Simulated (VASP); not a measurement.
# Al32Ga (a cell with a defect) in VASP: single point with LDA

Aim: the single point of Al32Ga (a cell with a defect) with LDA.

All numbers are computed with VASP 6.6.1; they aren't measurements. Logs are shortened: lines on timing, memory, paths and dates and some standing lists are left out, and cuts for length are marked.

## (1) The cell of the first run

The cell holds a defect, 33 atoms: a = 8.100 Å, b = 8.100 Å, c = 8.100 Å, α = 90.00°, β = 90.00°, γ = 90.00°.

## (2) Single point, LDA

INCAR reads:

```
SYSTEM = Al32Ga
  PREC = Accurate
  ENCUT = 520
  EDIFF = 1E-7
  ISMEAR = 0
  SIGMA = 0.05
  LREAL = Auto
  LASPH = .TRUE.
  NELM = 100
  ALGO = Normal
  ISIF = 2
  LWAVE = .FALSE.
  LCHARG = .FALSE.
  NBANDS = 76
```

KPOINTS reads:

```
Automatic mesh
0
G
  2 2 2
  0 0 0
```

POSCAR reads:

```
Al32Ga
1.0
    8.1000000000      0.0000000000      0.0000000000
    0.0000000000      8.1000000000      0.0000000000
    0.0000000000      0.0000000000      8.1000000000
Al Ga
32 1
Direct
    0.4870671605     -0.0521367901      0.0000433333
    0.7227411111      0.2211365432     -0.0000296296
    0.7519644444      0.0015313580      0.2587976543
    0.0171753086      0.0189046914      0.0001843210
    0.3772030864      0.2320667901      0.0003704938
    0.5271948148      0.5285866667     -0.0000276543
    0.7628704938      0.8018298765      0.0000396296
    0.2528632099      0.0003187654      0.2502407407
    0.5087185185      0.2485920988      0.2864380247
    0.7411997531      0.5011487654      0.2864182716
    0.4998455556     -0.0085576543      0.5001697531
    0.7624880247      0.2415749383      0.5001501235
    0.7518067901      0.0016177778      0.7413296296
   -0.1272314815      0.5176323457      0.0003743210
    0.2327487654      0.7308141975      0.0001859259
   -0.0060285185      0.2474997531      0.2600140741
    0.2559466667      0.5022502469      0.2600502469
    0.4979597531      0.7481870370      0.2587964198
    0.0039425926     -0.0082282716      0.4999124691
    0.2424546914      0.2443471605      0.5000648148
    0.4874539506      0.5081686420      0.5001519753
    0.7500839506      0.7582816049      0.5001691358
    0.2529107407      0.0004688889      0.7498571605
    0.5085348148      0.2486867901      0.7139892593
    0.7413881481      0.5010543210      0.7140095062
   -0.0029375309      0.7494174074      0.2502532099
    0.0074551852      0.5053885185      0.5000637037
    0.2459793827      0.7579767901      0.4999109877
   -0.0060486420      0.2472722222      0.7397840741
    0.2559696296      0.5024764198      0.7397504938
    0.4981169136      0.7481076543      0.7413325926
   -0.0029838272      0.7492765432      0.7498456790
    0.1250058025      0.3748792593     -0.0004545679
```

Potentials or basis: VASP PAW LDA potentials, release 64 (Al, Ga_d).

On the command line:

```console
cat potpaw_LDA.64/Al/POTCAR potpaw_LDA.64/Ga_d/POTCAR > POTCAR
mpirun -np 1 vasp_std > vasp.out
```

OUTCAR:

```text
SYSTEM = Al32Ga
   PREC = Accurate
   ENCUT = 520
   EDIFF = 1E-7
   ISMEAR = 0
   LREAL = Auto
   LASPH = .TRUE.
   NELM = 100
   ISIF = 2

 ion  position               nearest neighbor table
   1  0.487  0.948  0.000-   5 2.47   7 2.53  18 2.65  31 2.65  15 2.71  23 2.81   8 2.81   2 2.92
                            13 3.03   3 3.03
   2  0.723  0.221  1.000-  14 2.69  13 2.76   3 2.76   5 2.80   4 2.89  24 2.90   9 2.90   1 2.92
                             6 2.95  16 3.05  29 3.05  25 3.24  10 3.25
   3  0.752  0.002  0.259-   7 2.65  12 2.76   2 2.76  22 2.78  16 2.80   9 2.82  19 2.83  11 2.83
                            26 2.85  18 2.91   4 3.00   1 3.03
   4  0.017  0.019  0.000-   7 2.71   8 2.79  23 2.79  16 2.81  29 2.81   2 2.89  15 2.91  26 2.98
                            32 2.98   3 3.00  13 3.01  33 3.01
   5  0.377  0.232  0.000-  33 2.35   1 2.47   9 2.55  24 2.56   6 2.69   2 2.80   8 2.94  23 2.94
                            17 3.19  30 3.20
   6  0.527  0.529  1.000-   5 2.69  31 2.76  18 2.76  14 2.80  15 2.89  25 2.90  10 2.90   7 2.92
                             2 2.95  17 3.05  30 3.05  24 3.24   9 3.25
   7  0.763  0.802  0.000-  14 2.47   1 2.53   3 2.65  13 2.65   4 2.71  32 2.81  26 2.81   6 2.92
                            31 3.03  18 3.03
   8  0.253  0.000  0.250-   4 2.79   1 2.81  28 2.82  20 2.83  11 2.85  18 2.85  19 2.86  16 2.90
                            26 2.90   9 2.90   5 2.94  15 2.98
   9  0.509  0.249  0.286-   5 2.55  12 2.69  11 2.71  21 2.73  20 2.77  10 2.78   3 2.82   8 2.90
                             2 2.90  17 2.91   6 3.25
  10  0.741  0.501  0.286-  14 2.55  21 2.69  22 2.71  12 2.73  27 2.77   9 2.78  18 2.82  26 2.90
                             6 2.90  16 2.91   2 3.25
  11  0.500  0.991  0.500-   9 2.71  24 2.71  22 2.77  31 2.78  18 2.78  28 2.79  13 2.83   3 2.83
                            23 2.85   8 2.85  20 2.92  12 2.94
  12  0.762  0.242  0.500-   9 2.69  24 2.69  29 2.70  16 2.70  25 2.73  10 2.73  13 2.76   3 2.76
                            19 2.81  27 2.92  11 2.94  21 3.10
  13  0.752  0.002  0.741-   7 2.65  12 2.76   2 2.76  22 2.78  29 2.79  24 2.82  11 2.83  19 2.83
                            32 2.85  31 2.91   4 3.01   1 3.03
  14  0.873  0.518  0.000-  33 2.35   7 2.47  10 2.55  25 2.56   2 2.69   6 2.80  26 2.94  32 2.94
                            16 3.19  29 3.20
  15  0.233  0.731  0.000-   1 2.71  26 2.79  32 2.79  17 2.81  30 2.81   6 2.89   4 2.91   8 2.98
[... 22 lines left out ...]
                             8 2.90  10 2.90  14 2.94   4 2.98
  27  0.007  0.505  0.500-  10 2.77  25 2.77  30 2.80  17 2.80  28 2.81  32 2.83  26 2.83  20 2.85
                            29 2.86  16 2.86  12 2.92  22 2.92
  28  0.246  0.758  0.500-  19 2.73  11 2.79  27 2.81  21 2.81   8 2.82  23 2.82  18 2.83  31 2.83
                            30 2.84  17 2.84  26 2.86  32 2.86
  29  0.994  0.247  0.740-  33 2.57  12 2.70  13 2.79  20 2.80   4 2.81  19 2.84  27 2.86  23 2.90
                            25 2.91  30 2.96   2 3.05  14 3.20
  30  0.256  0.502  0.740-  33 2.57  21 2.70  31 2.79  27 2.80  15 2.81  28 2.84  20 2.86  32 2.90
                            24 2.91  29 2.96   6 3.05   5 3.20
  31  0.498  0.748  0.741-   1 2.65  21 2.76   6 2.76  11 2.78  30 2.79  25 2.82  22 2.83  28 2.83
                            23 2.85  13 2.91  15 3.01   7 3.03
  32  0.997  0.749  0.750-  15 2.79   7 2.81  19 2.82  27 2.83  22 2.85  13 2.85  28 2.86  30 2.90
                            25 2.90  23 2.90  14 2.94   4 2.98
  33  0.125  0.375  1.000-   5 2.35  14 2.35  30 2.57  29 2.57  17 2.58  16 2.58  15 3.01   4 3.01

  LATTYP: Found a simple cubic cell.
 ALAT       =     8.1000000000

  Lattice vectors:

 A1 = (   8.1000000000,   0.0000000000,   0.0000000000)
 A2 = (   0.0000000000,   8.1000000000,   0.0000000000)
 A3 = (   0.0000000000,   0.0000000000,   8.1000000000)

Analysis of symmetry for initial positions (statically):
=====================================================================
 Subroutine PRICEL returns:
 Original cell was already a primitive cell.

 Routine SETGRP: Setting up the symmetry group for a
 simple cubic supercell.

 Subroutine GETGRP returns: Found  1 space group operations
 (whereof  1 operations were pure point group operations)
 out of a pool of 48 trial point group operations.

The static configuration has the point symmetry C_1 .

Analysis of symmetry for dynamics (positions and initial velocities):
=====================================================================
 Subroutine PRICEL returns:
 Original cell was already a primitive cell.

 Routine SETGRP: Setting up the symmetry group for a
 simple cubic supercell.

 Subroutine GETGRP returns: Found  1 space group operations
 (whereof  1 operations were pure point group operations)
 out of a pool of 48 trial point group operations.

[... 103 lines left out ...]
     0.000000000  0.061728395  0.000000000     0.000000000  0.500000000  0.000000000
     0.000000000  0.000000000  0.061728395     0.000000000  0.000000000  0.500000000

  Length of vectors
     0.061728395  0.061728395  0.061728395

  Shift w.r.t. Gamma in fractional coordinates (k-lattice)
     0.000000000  0.000000000  0.000000000

 Subroutine IBZKPT returns following result:
 ===========================================

 Found      8 irreducible k-points:

 Following reciprocal coordinates:
            Coordinates               Weight
  0.000000  0.000000  0.000000      1.000000
  0.500000  0.000000  0.000000      1.000000
  0.000000  0.500000  0.000000      1.000000
  0.000000  0.000000  0.500000      1.000000
  0.500000  0.500000  0.000000      1.000000
  0.000000  0.500000  0.500000      1.000000
  0.500000  0.000000  0.500000      1.000000
  0.500000  0.500000  0.500000      1.000000
   k-points           NKPTS =      8   k-points in BZ     NKDIM =      8   number of bands    NBANDS=     76
   number of dos      NEDOS =    301   number of ions     NIONS =     33
   total plane-waves  NPLWV = 216000
   dimension x,y,z NGX =    60 NGY =   60 NGZ =   60
   dimension x,y,z NGXF=   120 NGYF=  120 NGZF=  120
   ions per type =              32   1
   NGX,Y,Z   is equivalent  to a cutoff of  12.31, 12.31, 12.31 a.u.
   NGXF,Y,Z  is equivalent  to a cutoff of  24.63, 24.63, 24.63 a.u.
 SYSTEM =  Al32Ga
   PREC   = accura    normal or accurate (medium, high low for compatibility)
   ISTART =      0    job   : 0-new  1-cont  2-samecut
   ICHARG =      2    charge: 1-file 2-atom 10-const
   ISPIN  =      1    spin polarized calculation?
   LNONCOLLINEAR =      F non collinear calculations
   LSORBIT =      F    spin-orbit coupling
   LASPH  =      T    aspherical Exc in radial PAW
   ENCUT  =  520.0 eV  38.22 Ry    6.18 a.u.  15.06 15.06 15.06*2*pi/ulx,y,z
   NELM   =    100;   NELMIN=  2; NELMDL= -5     # of ELM steps
   EDIFF  = 0.1E-06   stopping-criterion for ELM
   LREAL  =      T    real-space projection
   EDIFFG = 0.1E-05   stopping-criterion for IOM
   NSW    =      0    number of steps for IOM
   IBRION =     -1    ionic relax: 0-MD 1-quasi-New 2-CG
   NFREE  =      0    steps in history (QN), initial steepest desc. (CG)
   ISIF   =      2    stress and relaxation
   ISYM   =      2    0-nonsym 1-usesym 2-fastsym
   POTIM  = 0.5000    time-step for ionic-motion
   TEBEG  =    0.0;   TEEND  =   0.0 temperature during run
   PSTRESS=    0.0 pullay stress
   NELECT =     109.0000    total number of electrons
   NUPDOWN=      -1.0000    fix difference up-down
   EMIN   =  10.00;   EMAX   =-10.00  energy-range for DOS
   EFERMI =   0.00;   METHOD = LEGACY
   ISMEAR =     0;   SIGMA  =   0.05  broadening in eV -4-tet -1-fermi 0-gaus
   EFERMI_NEDOS =   21; number of points for ismear=-14 and -15
   IALGO  =     38    algorithm
   IMIX   =      4    mixing-type and parameters
     AMIX     =   0.40;   BMIX     =  1.00
     AMIX_MAG =   1.60;   BMIX_MAG =  1.00
  volume/ion in A,a.u.               =      16.10       108.68
  Fermi-wavevector in a.u.,A,eV,Ry     =   0.965455  1.824445 12.682033  0.932103
  Thomas-Fermi vector in A             =   2.095173
   LORBIT       =      0    0 simple, 1 ext, 2 COOP (PROOUT), +10 PAW based schemes
   GGA     = CA    functional components
   LHFCALC =     F    Hartree Fock is set to
   AEXX    =    0.0000 exact exchange contribution
   IVDW    =     0    specifies the selected vdW correction
   LEPSILON=     F    determine dielectric tensor
   LRPA    =     F    only Hartree local field effects (RPA)
 non-spin polarized calculation
 Gauss-broadening in eV      SIGMA  =   0.05
  energy-cutoff  :      520.00
  volume of cell :      531.44
 maximum number of plane-waves:     14400
   NGX = 31   NGY = 31   NGZ = 31

 number of electron     109.0000019 magnetization

 Free energy of the ion-electron system (eV)
  ---------------------------------------------------
  ext. energy  EPLUGINS =         0.00000000
  ---------------------------------------------------
  free energy    TOTEN  =      -135.89731369 eV

  energy without entropy =     -135.88290066  energy(sigma->0) =     -135.89010718

 E-fermi :   7.7141     XC(G=0): -10.4692

 val. band max:        7.7131701367   @ k =   0.5000   0.0000   0.0000
 cond. band min:       7.7491005069   @ k =   0.0000   0.5000   0.0000
 fundamental gap:      0.0359303702
 Fermi energy:         7.7141395566

 k-point     1 :       0.0000    0.0000    0.0000
  band No.  band energies     occupation
      1      -7.4371      2.00000
      2      -7.3295      2.00000
      3      -7.3161      2.00000
      4      -7.2836      2.00000
      5      -7.2735      2.00000
      6      -3.3423      2.00000
[... 541 lines left out ...]
     65      10.8429      0.00000
     66      10.9896      0.00000
 [bands above 66 left out]

------------------------ aborting loop because EDIFF is reached ----------------------------------------

  FORCE on cell =-STRESS in cart. coord.  units (eV):
  Direction    XX          YY          ZZ          XY          YZ          ZX
  --------------------------------------------------------------------------------------
  -------------------------------------------------------------------------------------
  Total        2.4214046      4.2273360      8.1330952     -3.8444836      0.0010421     -0.0000460
  in kB        7.3000004     12.7444851     24.5194870    -11.5902697      0.0031418     -0.0001387
  external PRESSURE =      14.8546575 kB  Pullay stress =       0.0000000 kB

 VOLUME and BASIS-vectors are now :
 -----------------------------------------------------------------------------
  energy-cutoff  :      520.00
  volume of cell :      531.44
      direct lattice vectors                 reciprocal lattice vectors
     8.100000000  0.000000000  0.000000000     0.123456790  0.000000000  0.000000000
     0.000000000  8.100000000  0.000000000     0.000000000  0.123456790  0.000000000
     0.000000000  0.000000000  8.100000000     0.000000000  0.000000000  0.123456790

 POSITION                                       TOTAL-FORCE (eV/Angst)
 -----------------------------------------------------------------------------------
      3.94524      7.67769      0.00035        -0.003367      0.003517     -0.000886
      5.85420      1.79121      8.09976         0.002080      0.002589      0.004138
      6.09091      0.01240      2.09626        -0.004785     -0.000001      0.008255
      0.13912      0.15313      0.00149        -0.000120     -0.000934     -0.005165
      3.05534      1.87974      0.00300        -0.007006     -0.003212      0.000108
      4.27028      4.28155      8.09978        -0.001480     -0.002451      0.004020
[... 25 lines left out ...]
      8.07583      6.06914      6.07375         0.000322     -0.000857     -0.006201
      1.01255      3.03652      8.09632        -0.000184      0.000179      0.009379
 -----------------------------------------------------------------------------------
    total drift:                               -0.001416      0.000195     -0.001875

  FREE ENERGIE OF THE ION-ELECTRON SYSTEM (eV)
  ---------------------------------------------------
  free  energy   TOTEN  =      -135.8973136865 eV

  energy  without entropy=     -135.8829006642  energy(sigma->0) =     -135.89010718
```

Wall time 5.3 min (1 thread of AMD EPYC 7R13 (Zen 3), shared host); peak memory 0.46 GiB.

Results:

```yaml
Free_energy: -135.8973 eV
Pressure: 1.5 GPa
Largest_force: 0.012 eV/Å
Band_gap_on_the_k_mesh: zero (an odd number of electrons rules out a gap without spin polarisation)
```

Forces on the atoms (eV/Å):
```
Al  -0.003  0.004 -0.001
Al   0.002  0.003  0.004
Al  -0.005  0.000  0.008
Al   0.000 -0.001 -0.005
Al  -0.007 -0.003  0.000
Al  -0.001 -0.002  0.004
Al   0.003 -0.004  0.000
Al   0.004  0.010  0.007
Al  -0.004 -0.002 -0.002
Al   0.004  0.002 -0.003
Al  -0.001 -0.003 -0.003
Al   0.007 -0.004 -0.003
Al   0.003 -0.005 -0.008
Al   0.008  0.003  0.000
Al   0.000  0.001 -0.005
Al   0.003  0.005  0.008
Al  -0.003 -0.006  0.008
Al   0.005  0.000  0.008
Al  -0.003 -0.002  0.007
Al  -0.002 -0.001 -0.001
Al  -0.007  0.004 -0.003
Al   0.002  0.005 -0.003
Al   0.000  0.001 -0.007
Al  -0.003 -0.004  0.001
Al   0.004  0.003  0.002
Al  -0.004 -0.009  0.006
Al   0.002  0.002 -0.001
Al   0.003  0.002  0.007
Al   0.004  0.000 -0.009
Al  -0.004 -0.001 -0.009
Al  -0.003  0.005 -0.008
Al   0.000 -0.001 -0.006
Ga   0.000  0.000  0.009
```

Stress tensor (GPa, compression positive):
```
 0.73 -1.16  0.00
-1.16  1.27  0.00
 0.00  0.00  2.45
```

Caveat: the k points lie up to 0.39 Å⁻¹ apart, too coarse for converged energies and pressures of a metal.

The gap in the log of VASP goes by the Fermi energy; the results here count the filled bands.